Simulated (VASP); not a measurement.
A run of VASP 6.6.1 is set up as follows.

The input INCAR:

```
PREC = Normal ; ENCUT = 520
EDIFF = 1E-4 ; ISMEAR = 0
SIGMA = 0.15 ; LREAL = False
LASPH = True ; NELM = 60
ALGO = Fast ; ISIF = 3
LWAVE = False ; LCHARG = False
GGA = PE ; IBRION = 2
NSW = 24 ; EDIFFG = -0.08
```

The input KPOINTS:

```
regular mesh
0
Gamma
  3 3 4
```

POSCAR

```
Zr2ZnN2
1.0
    3.6146168500     -2.8265145300      0.0000000000
    3.6146168500      2.8265145300      0.0000000000
   -0.7976740000      0.0000000000      3.3164891400
Zr Zn N
2 1 2
Direct
    0.0000000000      0.5000000000      0.0000000000
    0.5000000000      0.0000000000      0.0000000000
    0.0000000000      0.0000000000      0.5000000000
    0.0000000000      0.5000000000      0.5000000000
    0.5000000000      0.0000000000      0.5000000000
```

Potentials or basis: VASP PAW PBE potentials, release 64 (Zr_sv, Zn, N).

The run is started by

```sh
$ cat potpaw_PBE.64/Zr_sv/POTCAR potpaw_PBE.64/Zn/POTCAR potpaw_PBE.64/N/POTCAR > POTCAR
$ mpirun -np 1 vasp_std > vasp.out
```

Q: Predict the space group after relaxing (to 0.05 Å).

A: C2/m (No. 12).

Q: Predict the band gap on the k mesh.

A: None (metal or under the smearing width).

Q: Predict the relaxed cell.

A: a = 4.470 Å, b = 4.470 Å, c = 4.159 Å, α = 92.63°, β = 92.63°, γ = 89.96°.

Q: Predict the relaxed volume.

A: 16.59 Å³/atom.

Step by step:
```csv
step,energy change (eV),largest force (eV/Å),pressure (GPa),volume (Å³)
1,0.0000,0.0000,90.39,67.77
2,40.6322,0.0000,-7.14,157.60
3,2.4391,0.0000,-29.41,137.09
4,-4.5256,0.0000,-24.48,111.09
5,-8.4536,0.0000,-0.47,88.42
6,-8.4552,0.0000,0.92,87.83
7,-9.0436,0.0000,-2.07,89.03
8,-9.2448,0.0000,-3.75,89.57
9,-9.2743,0.0000,-4.22,89.67
10,-9.3368,0.0000,2.99,83.71
11,-9.3462,0.0000,1.40,85.20
12,-9.4012,0.0000,0.41,82.92
13,-9.4022,0.0000,0.36,82.55
14,-9.4078,0.0000,0.13,82.91
15,-9.4075,0.0000,-1.65,83.99
16,-9.4107,0.0000,-1.44,83.51
17,-9.4100,0.0000,-0.79,83.18
18,-9.4132,0.0000,-0.03,82.93
```

Caveat: the k mesh is coarse (spacing up to 0.48 Å⁻¹), so the values aren't converged; the volume moved by over 15 % at a fixed basis, so the end points are rough; the relaxation stopped at a loose force limit of 0.08 eV/Å, so its end isn't a converged minimum.

The PBE cell relaxation behind this (5 atoms in its input) took 4.4 min (wall time) on one MPI rank of AMD EPYC 9R14 (Zen 4). The host was shared with other jobs, which can slow a run.
